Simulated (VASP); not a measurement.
These are PBE GGA, VASP's PBE PAW potentials (set 64) (plane waves; VASP 6.6.1) values and carry that method's errors.

VASP input:

### POSCAR
```
ZnSe
1
    0.0000000000     2.9233796379     2.9233796379
    2.9233796379     0.0000000000     2.9233796379
    2.9233796379     2.9233796379     0.0000000000
Zn Se
1 1
Direct
  0.0000000000   0.0000000000   0.0000000000
  0.2500000000   0.2500000000   0.2500000000
```

### INCAR
```
PREC = Accurate
LWAVE = .FALSE.
EDIFF = 1E-8
ENCUT = 400   # plane-wave cut-off (eV)
LREAL = .FALSE.   # projection in real space or not
GGA = PE   # PBE
NELM = 100
LASPH = .TRUE.
LCHARG = .FALSE.
LMAXMIX = 4   # l cut-off of mixed one-centre charges
SYSTEM = ZnSe
LEPSILON = .TRUE.
ALGO = Normal   # blocked Davidson
ISMEAR = 0
SIGMA = 0.01   # width (eV)
```

### KPOINTS
```
Automatic mesh
0
Gamma
8 8 8
0 0 0
```

POTCAR, in this order: Zn Se (PBE.64 set). Program: vasp_std.

The run wrote:

**OUTCAR**
```


 HEAD OF MICROSCOPIC STATIC DIELECTRIC TENSOR (INDEPENDENT PARTICLE, excluding Hartree and local field effects)
 ------------------------------------------------------
           9.217206    -0.000000     0.000000
           0.000000     9.217206    -0.000000
           0.000000     0.000000     9.217206
 ------------------------------------------------------

 MACROSCOPIC STATIC DIELECTRIC TENSOR (including local field effects in DFT)
 ------------------------------------------------------
           8.852189     0.000000    -0.000000
          -0.000000     8.852189    -0.000000
          -0.000000    -0.000000     8.852189
 ------------------------------------------------------

 PIEZOELECTRIC TENSOR (including local field effects)  for field in x, y, z        (e  Angst)
          XX          YY          ZZ          XY          YZ          ZX
  --------------------------------------------------------------------------------
  x     0.00000    -0.00000    -0.00000     0.00000    -2.40239     0.00000
  y     0.00000     0.00000     0.00000     0.00000     0.00000    -2.40239
  z     0.00000    -0.00000     0.00000    -2.40239     0.00000     0.00000

 PIEZOELECTRIC TENSOR (including local field effects)  for field in x, y, z        (C/m^2)
          XX          YY          ZZ          XY          YZ          ZX
  --------------------------------------------------------------------------------
  x     0.00000    -0.00000    -0.00000     0.00000    -0.77032     0.00000
  y     0.00000     0.00000     0.00000     0.00000     0.00000    -0.77032
  z     0.00000    -0.00000     0.00000    -0.77032     0.00000     0.00000

 BORN EFFECTIVE CHARGES (including local field effects) (in |e|, cummulative output)
 ---------------------------------------------------------------------------------
 ion    1
    1     2.24458     0.00000    -0.00000
    2     0.00000     2.24458     0.00000
    3    -0.00000    -0.00000     2.24458
 ion    2
    1    -2.24458     0.00000     0.00000
    2     0.00000    -2.24458     0.00000
    3     0.00000     0.00000    -2.24458
```
(Selected blocks of OUTCAR.)

The dielectric response may not be converged in the k-mesh; for small gaps it tends to come out too large.

The compound is ZnSe in the zinc blende structure. This cell is one point of a volume scan, at 1.06 of the reference volume.
